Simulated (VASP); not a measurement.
OSZICAR of a VASP run on InP:

**OSZICAR**
```
       N       E                     dE             d eps       ncg     rms          rms(c)
DAV:   1    -0.480955395097E+02   -0.48096E+02   -0.23648E-06   788   0.967E-03    0.249E-03
DAV:   2    -0.480955393450E+02    0.16470E-06   -0.51484E-07   585   0.402E-03    0.134E-03
DAV:   3    -0.480955392301E+02    0.11497E-06   -0.24684E-07   571   0.263E-03    0.770E-04
DAV:   4    -0.480955392375E+02   -0.74015E-08   -0.12944E-07   571   0.162E-03
   1 F= -.48095539E+02 E0= -.48095539E+02  d E =-.533475E-14
```

### Question
Which electronic solver shows in the log?

### Answer
It is blocked Davidson (ALGO = Normal, or the opening steps of other solvers). The INCAR had ALGO = Normal.

### Question
Can the final energy be trusted as converged?

### Answer
Self-consistency was reached. It stopped with EDIFF = 1E-6, NELM = 100 (PBE GGA, plane waves, VASP's PBE PAW potentials (set 64)).

The cell is a 12-atom supercell built from zinc-blende InP, with (111) planes slid along <112> and the atoms not relaxed, so the energy is that of a faulted crystal, not of perfect InP.
